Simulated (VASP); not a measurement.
# ScCr (P6_3mc) in VASP: notebook

Aim: see how the results for ScCr move with the level of theory and the settings. Levels: PBE+D4+U, r2SCAN+U. Tasks: single point, atomic charges.

Everything below comes from runs of VASP 6.6.1. Logs are shortened: lines on timing, memory, paths and dates and some standing lists are left out, and cuts for length are marked.

### 1 The crystal as given

It takes space group P6_3mc (No. 186, hexagonal). The conventional cell has a = 3.784 Å, b = 3.784 Å, c = 5.732 Å, α = 90.00°, β = 90.00°, γ = 120.00°. Sc (site symmetry 3m) has 4 Cr at 2.26 to 2.27 Å as nearest neighbours. Cr (site symmetry 3m) is surrounded by 4 Sc at 2.26 to 2.27 Å.

The cell was built by a generator and needn't be a form met in nature.

### 2 Single point, PBE+D4+U, collinear spin, random start

The input, run.py:

```python
from ase import Atoms
from ase.calculators.vasp import Vasp
from ase.dft.bandgap import bandgap

atoms = Atoms(
    ['Sc', 'Sc', 'Cr', 'Cr'],
    cell=[[3.7844607, 0.0, 0.0], [-1.89223035, 3.27743911, 0.0], [0.0, 0.0, 5.73209097]],
    scaled_positions=[[0.66666667, 0.33333333, 0.88503098], [0.33333333, 0.66666667, 0.38503098], [0.66666667, 0.33333333, 0.48996899], [0.33333333, 0.66666667, 0.98996899]],
    pbc=True,
)
atoms.set_initial_magnetic_moments([0.0, 0.0, -0.93, -1.95])
calc = Vasp(
    directory='calc',
    xc='pbe',
    pp='PBE',
    setups='recommended',
    prec='Normal',
    encut=520,
    ediff=1e-07,
    ismear=-5,
    sigma=0.05,
    lreal=False,
    lasph=False,
    nelm=100,
    algo='Normal',
    isif=2,
    lwave=False,
    lcharg=False,
    ispin=2,
    lorbit=11,
    lmaxmix=4,
    ldautype=2,
    ldauprint=1,
    ivdw=13,
    ldau_luj={'Cr': {'L': 2, 'U': 4.5, 'J': 0}, 'Sc': {'L': 2, 'U': 5, 'J': 0}},
    kpts=[8, 8, 5],
    gamma=True,
    nbands=35,
)
atoms.calc = calc

print('energy (eV):', atoms.get_potential_energy())
print('free energy (eV):', atoms.get_potential_energy(force_consistent=True))
print('forces (eV/A):')
print(atoms.get_forces())
print('stress (eV/A^3, Voigt):', atoms.get_stress())
print('Fermi level (eV):', calc.get_fermi_level())
print('moment (muB):', atoms.get_magnetic_moment())
print('site moments (muB):', atoms.get_magnetic_moments())
gap, top, bottom = bandgap(calc)
print('band gap (eV):', gap, 'from (spin, k, band)', top, 'to', bottom)
```

Potentials or basis: VASP PAW PBE potentials, release 64 (Sc_sv, Cr_pv).

Command:

```console
> python run.py
```

Log:

```text
energy (eV): -11.78522801
free energy (eV): -11.78522801
forces (eV/A):
[[ 0.         -0.          0.75904659]
 [ 0.          0.          0.75936148]
 [-0.          0.         -0.75913882]
 [-0.          0.         -0.75926924]]
stress (eV/A^3, Voigt): [-0.28385472 -0.28385472 -0.23832873 -0.         -0.         -0.        ]
Fermi level (eV): 6.60522472
moment (muB): -7.922909
site moments (muB): [-0.17  -0.17  -3.939 -3.939]
band gap (eV): 0.0 from (spin, k, band) (None, None, None) to (None, None, None)
```

OUTCAR:

```text
ENCUT = 520.000000
   EDIFF = 1.00e-07
   GGA = PE
   PREC = Normal
   ISIF = 2
   ISMEAR = -5
   ISPIN = 2
   LORBIT = 11
   NELM = 100
   IVDW = 13
   LASPH = .FALSE.
   LREAL = .FALSE.

 ion  position               nearest neighbor table
   1  0.667  0.333  0.885-   3 2.26   4 2.27   4 2.27   4 2.27
   2  0.333  0.667  0.385-   4 2.26   3 2.27   3 2.27   3 2.27
   3  0.667  0.333  0.490-   1 2.26   2 2.27   2 2.27   2 2.27
   4  0.333  0.667  0.990-   2 2.26   1 2.27   1 2.27   1 2.27

  LATTYP: Found a hexagonal cell.
 ALAT       =     3.7844607000
 C/A-ratio  =     1.5146387886

  Lattice vectors:

 A1 = (   3.7844607000,   0.0000000000,   0.0000000000)
 A2 = (  -1.8922303500,   3.2774391100,   0.0000000000)
 A3 = (   0.0000000000,   0.0000000000,   5.7320909700)

Analysis of symmetry for initial positions (statically):
=====================================================================
 Subroutine PRICEL returns:
 Original cell was already a primitive cell.

 Routine SETGRP: Setting up the symmetry group for a
 hexagonal supercell.

 Subroutine GETGRP returns: Found 12 space group operations
 (whereof  6 operations were pure point group operations)
 out of a pool of 24 trial point group operations.

The static configuration has the point symmetry C_3v.
 The point group associated with its full space group is C_6v.

Analysis of symmetry for dynamics (positions and initial velocities):
=====================================================================
 Subroutine PRICEL returns:
 Original cell was already a primitive cell.

 Routine SETGRP: Setting up the symmetry group for a
 hexagonal supercell.

 Subroutine GETGRP returns: Found 12 space group operations
 (whereof  6 operations were pure point group operations)
 out of a pool of 24 trial point group operations.

The dynamic configuration has the point symmetry C_3v.
 The point group associated with its full space group is C_6v.

Analysis of structural, dynamic, and magnetic symmetry:
=====================================================================
 Subroutine PRICEL returns:
 Original cell was already a primitive cell.

 Routine SETGRP: Setting up the symmetry group for a
 hexagonal supercell.

 Subroutine GETGRP returns: Found  6 space group operations
 (whereof  6 operations were pure point group operations)
 out of a pool of 24 trial point group operations.

The overall configuration has the point symmetry C_3v.

 Subroutine INISYM returns: Found  6 space group operations
 (whereof  6 operations are pure point group operations),
 and found     1 'primitive' translations

----------------------------------------------------------------------------------------

                                     Primitive cell

  volume of cell :      71.0971

[... 133 lines left out ...]
 maximum number of plane-waves:      1934
   NGX = 15   NGY = 15   NGZ = 21

 number of electron      45.9999913 magnetization      -5.2524873

 Free energy of the ion-electron system (eV)
  ---------------------------------------------------
  ext. energy  EPLUGINS =         0.00000000
  ---------------------------------------------------
  free energy    TOTEN  =        -6.51317259 eV

  energy without entropy =       -6.51317259  energy(sigma->0) =       -6.51317259

atom =   1  type =  1  l = 2

 onsite density matrix

spin component  1
[... 116 lines left out ...]
  o =  0.0468  v = -0.8391  0.0000 -0.0000 -0.5440  0.0000  0.0000  0.0000  0.0000  0.0000  0.0000      0.0000  0.0000  0.0000  0.0000  0.0000  0.0000  0.0000  0.0000  0.0000  0.0000
  o =  0.0468  v =  0.0000  0.5440 -0.0000 -0.0000  0.8391  0.0000  0.0000  0.0000  0.0000  0.0000      0.0000  0.0000  0.0000  0.0000  0.0000  0.0000  0.0000  0.0000  0.0000  0.0000
  o =  0.0472  v =  0.0000 -0.0000 -1.0000  0.0000 -0.0000  0.0000  0.0000  0.0000  0.0000  0.0000      0.0000  0.0000  0.0000  0.0000  0.0000  0.0000  0.0000  0.0000  0.0000  0.0000
  o =  0.1462  v = -0.5440  0.0000  0.0000  0.8391 -0.0000  0.0000  0.0000  0.0000  0.0000  0.0000      0.0000  0.0000  0.0000  0.0000  0.0000  0.0000  0.0000  0.0000  0.0000  0.0000
  o =  0.1462  v =  0.0000  0.8391 -0.0000 -0.0000 -0.5440  0.0000  0.0000  0.0000  0.0000  0.0000      0.0000  0.0000  0.0000  0.0000  0.0000  0.0000  0.0000  0.0000  0.0000  0.0000
  o =  0.8026  v =  0.0000  0.0000  0.0000  0.0000  0.0000  0.4950  0.0000  0.0000 -0.8689  0.0000      0.0000  0.0000  0.0000  0.0000  0.0000  0.0000  0.0000  0.0000  0.0000  0.0000
  o =  0.8026  v =  0.0000  0.0000  0.0000  0.0000  0.0000  0.0000  0.8689  0.0000  0.0000 -0.4950      0.0000  0.0000  0.0000  0.0000  0.0000  0.0000  0.0000  0.0000  0.0000  0.0000
  o =  0.8632  v =  0.0000  0.0000  0.0000  0.0000  0.0000 -0.8689  0.0000  0.0000 -0.4950  0.0000      0.0000  0.0000  0.0000  0.0000  0.0000  0.0000  0.0000  0.0000  0.0000  0.0000
  o =  0.8632  v =  0.0000  0.0000  0.0000  0.0000  0.0000  0.0000 -0.4950  0.0000 -0.0000 -0.8689      0.0000  0.0000  0.0000  0.0000  0.0000  0.0000  0.0000  0.0000  0.0000  0.0000
  o =  0.8724  v =  0.0000  0.0000  0.0000  0.0000  0.0000  0.0000  0.0000  1.0000  0.0000  0.0000      0.0000  0.0000  0.0000  0.0000  0.0000  0.0000  0.0000  0.0000  0.0000  0.0000

 BZINTS: Fermi energy:    6.605225;   46.000000 electrons
         Band energy:-0.806641E+03;  BLOECHL correction:   -0.038517

 number of electron      45.9999910 magnetization      -7.9229090

 Free energy of the ion-electron system (eV)
  ---------------------------------------------------
  ext. energy  EPLUGINS =         0.00000000
  ---------------------------------------------------
  free energy    TOTEN  =       -10.08764284 eV

  energy without entropy =      -10.08764284  energy(sigma->0) =      -10.08764284

 E-fermi :   6.6052     XC(G=0): -10.9896

 val. band max:        6.6340111181   @ k =   0.2500   0.2500   0.0000
 cond. band min:       6.6223109811   @ k =   0.3750   0.0000   0.4000
 fundamental gap:     -0.0117001370
 Fermi energy:         6.6052247222

 spin component 1

 k-point     1 :       0.0000    0.0000    0.0000
  band No.  band energies     occupation
      1     -43.8832      1.00000
      2     -43.8800      1.00000
      3     -33.9260      1.00000
      4     -33.9260      1.00000
      5     -33.9097      1.00000
      6     -33.9097      1.00000
[... 1817 lines left out ...]
     34      10.4092      0.00000
     35      10.7778      0.00000

 [... further k-points ...]

------------------------ aborting loop because EDIFF is reached ----------------------------------------

  DFT-D4 for vdW energy calculation

  Edisp (eV):   -1.69759

  FORCE on cell =-STRESS in cart. coord.  units (eV):
  Direction    XX          YY          ZZ          XY          YZ          ZX
  --------------------------------------------------------------------------------------
  -------------------------------------------------------------------------------------
  Total      20.18123    20.18123    16.94447     0.00000     0.00000     0.00000
  in kB     454.78540   454.78540   381.84471     0.00000     0.00000     0.00000
  external pressure =      430.47 kB  Pullay stress =        0.00 kB

 VOLUME and BASIS-vectors are now :
 -----------------------------------------------------------------------------
  energy-cutoff  :      520.00
  volume of cell :       71.10
      direct lattice vectors                 reciprocal lattice vectors
     3.784460700  0.000000000  0.000000000     0.264238442  0.152558136  0.000000000
    -1.892230350  3.277439110  0.000000000     0.000000000  0.305116271  0.000000000
     0.000000000  0.000000000  5.732090970     0.000000000  0.000000000  0.174456408

 POSITION                                       TOTAL-FORCE (eV/Angst)
 -----------------------------------------------------------------------------------
      1.89223      1.09248      5.07308         0.000000     -0.000000      0.759047
     -0.00000      2.18496      2.20703         0.000000      0.000000      0.759361
      1.89223      1.09248      2.80855        -0.000000      0.000000     -0.759139
     -0.00000      2.18496      5.67459        -0.000000      0.000000     -0.759269
 -----------------------------------------------------------------------------------
    total drift:                               -0.000001     -0.000001     -0.004311

  FREE ENERGIE OF THE ION-ELECTRON SYSTEM (eV)
  ---------------------------------------------------
  free  energy   TOTEN  =       -11.7852280141 eV

  energy  without entropy=      -11.7852280141  energy(sigma->0) =      -11.78522801

 total charge

# of ion       s       p       d       tot
------------------------------------------
    1        2.342   6.202   1.217   9.761
    2        2.342   6.202   1.217   9.761
    3        0.427   6.160   4.604  11.192
    4        0.427   6.160   4.604  11.192
--------------------------------------------------
tot          5.539  24.724  11.643  41.905

 magnetization (x)

# of ion       s       p       d       tot
------------------------------------------
    1       -0.075  -0.089  -0.005  -0.170
    2       -0.075  -0.089  -0.005  -0.170
    3       -0.161  -0.025  -3.753  -3.939
    4       -0.161  -0.025  -3.753  -3.939
--------------------------------------------------
tot         -0.473  -0.230  -7.516  -8.219
```

INCAR:

```text
ENCUT = 520.000000
SIGMA = 0.050000
EDIFF = 1.00e-07
ALGO = Normal
GGA = PE
PREC = Normal
ISIF = 2
ISMEAR = -5
ISPIN = 2
LDAUPRINT = 1
LDAUTYPE = 2
LMAXMIX = 4
LORBIT = 11
NBANDS = 35
NELM = 100
IVDW = 13
LASPH = .FALSE.
LCHARG = .FALSE.
LWAVE = .FALSE.
LREAL = .FALSE.
LDAU = .TRUE.
LDAUL = 2 2
LDAUU = 5.000 4.500
LDAUJ = 0.000 0.000
MAGMOM = 2*0.0000 1*-0.9300 1*-1.9500
```

Run time: 4.6 min. Hardware: 1 thread of Intel Xeon Platinum 8488C (Sapphire Rapids), shared host; peak memory 0.26 GiB.

Results:

```yaml
Free_energy: -11.7852 eV
Pressure: 43.0 GPa
Largest_force: 0.759 eV/Å
Band_gap_on_the_k_mesh: none (metal or under the smearing width)
Net_moment: -7.92 μB per cell
Site_moments: Sc -0.17; Cr -3.94 μB
Valence_electrons_inside_the_program's_atomic_spheres: Sc 9.76; Cr 11.19
Dispersion_energy_per_atom: -0.424 eV
```

Forces in eV/Å, atoms in the order of the input:
```
Sc   0.000  0.000  0.759
Sc   0.000  0.000  0.759
Cr   0.000  0.000 -0.759
Cr   0.000  0.000 -0.759
```

Stress tensor (GPa, compression positive):
```
45.48  0.00  0.00
 0.00 45.48  0.00
 0.00  0.00 38.18
```

Eigenvalues of the final occupation matrices:
| site | spin | trace | eigenvalues |
| --- | --- | --- | --- |
| site 1 d | 1 | 0.61 | 0.06 0.06 0.07 0.21 0.21 |
| site 1 d | 2 | 0.62 | 0.09 0.09 0.14 0.14 0.16 |
| site 2 d | 1 | 0.61 | 0.06 0.06 0.07 0.21 0.21 |
| site 2 d | 2 | 0.62 | 0.09 0.09 0.14 0.14 0.16 |
| site 3 d | 1 | 0.43 | 0.05 0.05 0.05 0.15 0.15 |
| site 3 d | 2 | 4.20 | 0.80 0.80 0.86 0.86 0.87 |
| site 4 d | 1 | 0.43 | 0.05 0.05 0.05 0.15 0.15 |
| site 4 d | 2 | 4.20 | 0.80 0.80 0.86 0.86 0.87 |

Caveat: the pressure on the cell as given is tens of GPa; pairwise dispersion overbinds metals, which lowers pressure and volume; the U is typed as a test and isn't derived for this compound; tetrahedron occupations give inexact forces and stress in metals. The state reached can hang on the start; a lower one may exist.

(Part 1 of 2 ends here.)
